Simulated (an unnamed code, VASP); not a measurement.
**H18C23S2N2O4F2: VASP beside the unnamed code**

Aim: how closely do two programs agree when they are given the same cell, functional and k mesh? The cell is taken from a series of runs on this material, whose earlier steps may have relaxed, scaled, displaced or heated it; both programs get it as it stands.

Main program and level: unnamed code; plane waves, with VASP 6.6.1 beside it; RPBE with D3(BJ).

**1. The starting structure**

The cell holds 204 atoms: 92 C, 8 N, 72 H, 8 S, 16 O and 8 F. Its edges and angles: a = 12.300 Å, b = 12.783 Å, c = 13.202 Å, α = 90.0°, β = 90.0°, γ = 90.0°. It derives from C (1 layer(s) of graphene, 5 x 3 rectangular cells, a = 2.46 A). The structure's axis is c.

**2. VASP: single point, RPBE with D3(BJ)**

With cell and atoms fixed, the geometry can't cause a difference; cores, projectors, grids and the points listed under the comparison can.

Lines of VASP's logs that name or quote its potential files are left out.

Contents of INCAR:

```
SYSTEM = H18C23S2N2O4F2
PREC = Accurate
ENCUT = 520
EDIFF = 1E-06
NELM = 120
ISMEAR = -1
SIGMA = 0.025
LREAL = Auto
ALGO = Normal
GGA = RP
IVDW = 12
NBANDS = 482
LORBIT = 11
LWAVE = .FALSE.
LCHARG = .FALSE.
ISIF = 2
LASPH = .TRUE.
GGA_COMPAT = .FALSE.
EFERMI = MIDGAP
```

Contents of POSCAR:

```
H18C23S2N2O4F2
1.0
   12.3000000000      0.0000000000      0.0000000000
    0.0000000000     12.7825300000      0.0000000000
    0.0000000000      0.0000000000     13.2020800000
C N H S O F
92 8 72 8 16 8
Direct
    0.0000000000      0.0000000000      0.0000000000
    0.1000000000      0.0555500000      0.0000000000
    0.1000000000      0.1666600000      0.0000000000
    0.0000000000      0.2222200000      0.0000000000
    0.0000000000      0.3333300000      0.0000000000
    0.1000000000      0.3888900000      0.0000000000
    0.1000000000      0.5000000000      0.0000000000
    0.0000000000      0.5555600000      0.0000000000
    0.0000000000      0.6666700000      0.0000000000
    0.1000000000      0.7222200000      0.0000000000
    0.1000000000      0.8333300000      0.0000000000
    0.0000000000      0.8888900000      0.0000000000
    0.2000000000      0.0000000000      0.0000000000
    0.3000000000      0.0555500000      0.0000000000
    0.3000000000      0.1666600000      0.0000000000
    0.2000000000      0.2222200000      0.0000000000
    0.2000000000      0.3333300000      0.0000000000
    0.3000000000      0.3888900000      0.0000000000
    0.3000000000      0.5000000000      0.0000000000
    0.2000000000      0.5555600000      0.0000000000
    0.2000000000      0.6666700000      0.0000000000
    0.3000000000      0.7222200000      0.0000000000
    0.3000000000      0.8333300000      0.0000000000
    0.2000000000      0.8888900000      0.0000000000
    0.4000000000      0.0000000000      0.0000000000
    0.5000000000      0.0555500000      0.0000000000
    0.5000000000      0.1666600000      0.0000000000
    0.4000000000      0.2222200000      0.0000000000
    0.4000000000      0.3333300000      0.0000000000
    0.5000000000      0.3888900000      0.0000000000
[... 168 atom lines left out ...]
    0.3648100000      0.6716400000      0.6705200000
    0.6761200000      0.5506200000      0.6656500000
    0.8554500000      0.5696200000      0.7522800000
    0.1102200000      0.8093100000      0.7552100000
    0.3251800000      0.8407700000      0.7451900000
    0.7262400000      0.8667200000      0.7459100000
```

Contents of KPOINTS:

```
Automatic mesh
0
Gamma
1 1 1
0 0 0
```

The projector-augmented-wave data sets are C, N, H, S, O and F (PBE family, release 64).

Launch:

```console
export OMP_NUM_THREADS=3
mpirun -np 1 vasp_gam
```

Numbers of over 12 decimals in the logs are rounded to 6 here.

The log of the run:

```text
[banner, memory and clock lines left out]
running    1 mpi-ranks, on    1 nodes
[...]
Offloading initialized ...    1 GPUs detected
[...]
|                                                                             |
|               ----> ADVICE to this user running VASP <----                  |
|                                                                             |
|     You enforced a specific xc type in the INCAR file but a different       |
|     [... a line on the potential file left out ...]
|     I HOPE YOU KNOW WHAT YOU ARE DOING!                                     |
|                                                                             |

 LDA part: xc-table for (Slater+PW92), standard interpolation
 POSCAR, INCAR and KPOINTS ok, starting setup
[...]
entering main loop
       N       E                     dE             d eps       ncg     rms          rms(c)
DAV:   1     0.572495326013E+04    0.57250E+04   -0.37607E+05   980   0.135E+03
DAV:   2    -0.780651184980E+03   -0.65056E+04   -0.62006E+04  1246   0.328E+02
DAV:   3    -0.139063597508E+04   -0.60998E+03   -0.60233E+03  1184   0.104E+02
DAV:   4    -0.140646518114E+04   -0.15829E+02   -0.15743E+02  1232   0.180E+01
[...]
DAV:  18    -0.129129366848E+04    0.19283E-04   -0.45901E-05  1272   0.136E-02    0.908E-03
DAV:  19    -0.129129366384E+04    0.46417E-05   -0.12114E-05  1096   0.577E-03    0.581E-03
DAV:  20    -0.129129366287E+04    0.97478E-06   -0.11874E-06   840   0.239E-03
   1 F= -.13426085E+04 E0= -.13426085E+04  d E =-.825948E-17
```

Hardware: 1 × NVIDIA H100 80GB HBM3 (shared with other runs) with 1 MPI rank × 3 threads of AMD EPYC 7R13 (Zen 3), shared host.

Parts of OUTCAR (step 2):

```text
  FREE ENERGIE OF THE ION-ELECTRON SYSTEM (eV)
  ---------------------------------------------------
  free  energy   TOTEN  =     -1342.6085451194 eV

  energy  without entropy=    -1342.6085451194  energy(sigma->0) =    -1342.60854512
```

The run ends at a pressure of 2.46 GPa, with forces up to 4.3 eV/Å.

[end of part 1 of 2]

[Lines on the potential files, build, host, timing and source positions are cut from VASP's logs without a mark.]

[Logs are printed without paths, hosts, clocks, repeated set-up lines and the standing remarks that a program may print on its own settings, such as how far it seeks lower states.]

[Hosts, paths, dates, database ids (printed as entryN), source tags and the programs' standing remarks are cut or masked in the printed files.]

[VASP runs that did not converge can be left out without a line of their own.]
